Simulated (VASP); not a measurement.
All values below come from PBEsol GGA, VASP's PBE PAW potentials (set 64) (plane waves; VASP 6.6.1). For the first row: Run with 400 eV cut-off, 4×9×8 Γ-centred mesh, tetrahedra with Blöchl corrections, potentials Sn_d Si.

| system | energy (eV/atom) |
|---|---|
| SiSn (relaxed from the GeS structure, space group Pnma) | -4.7519 |
| Sn (beta) | -4.2599 |
| Si (diamond) | -5.7459 |

The references are the elements' solids at the same level; no temperature or zero-point terms are added.

Question: What is the formation energy per atom of SiSn?

Answer: The references average (4×(-4.2599) + 4×(-5.7459))/8 = -5.0029 eV, so the formation energy is -4.7519 − (-5.0029) = 0.251 eV/atom.
